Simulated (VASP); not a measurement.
All values below come from PBE GGA, VASP's PBE PAW potentials (set 64) (plane waves; VASP).

VASP ran on this input.

**KPOINTS**
```
Regular mesh
0
Gamma
  7 7 7
0 0 0
```

### POSCAR
```
SrF2
5.9079140
  0.0000000000   0.5000000000   0.5000000000
  0.5000000000   0.0000000000   0.5000000000
  0.5000000000   0.5000000000   0.0000000000
Sr F
1 2
Cart
  0.0000000000   0.0000000000   0.0000000000
  0.7500000000   0.7500000000   0.7500000000
  0.2500000000   0.2500000000   0.2500000000
```

INCAR:
```
LREAL=.FALSE.   # projection in real space or not
ISIF=2
PREC=Accurate
LWAVE=.FALSE.
NELM=100
EDIFF=1E-6   # SCF stop (eV)
LASPH=.TRUE.
SIGMA=0.01   # width (eV)
ENCUT=240
ALGO=Normal   # blocked Davidson
LCHARG=.FALSE.
LMAXMIX=4   # l cut-off of mixed one-centre charges
ISMEAR=0   # Gaussian
GGA=PE   # PBE
SYSTEM=SrF2
```

POTCAR, in this order: Sr_sv F (PBE.64 set). Program: vasp_std.

At this cut-off the stress carries a Pulay error, which pulls relaxed volumes low.

Problem. Predict the energy per atom (σ→0), pressure, band gap (on the k-mesh).

Solution. 
* **energy per atom (σ→0)**: -5.845 eV/atom
* **band gap (on the k-mesh)**: 6.85 eV
* **pressure**: -126.96 GPa

OSZICAR:
```
...
DAV:   8    -0.175323418385E+02   -0.58763E-02   -0.22240E-02   888   0.107E+00    0.272E-01
DAV:   9    -0.175343436356E+02   -0.20018E-02   -0.28109E-03   640   0.330E-01    0.132E-01
DAV:  10    -0.175348944375E+02   -0.55080E-03   -0.13452E-03   672   0.266E-01    0.434E-02
DAV:  11    -0.175348943049E+02    0.13261E-06   -0.13157E-04   856   0.759E-02    0.164E-02
DAV:  12    -0.175349107092E+02   -0.16404E-04   -0.15184E-05   640   0.260E-02    0.689E-03
DAV:  13    -0.175349118879E+02   -0.11787E-05   -0.76512E-07   720   0.624E-03    0.214E-03
DAV:  14    -0.175349114793E+02    0.40860E-06   -0.44088E-07   512   0.463E-03
   1 F= -.17534911E+02 E0= -.17534911E+02  d E =-.449231E-62
```

The structure comes from a computed database's SrF2 entry; how it stands against other phases isn't given here. The cell was not relaxed at this level, and its volume differs by +4.6 % from the start's. The run is one of a series of settings (ENCUT = 240 against the base run), some of them coarse on purpose.
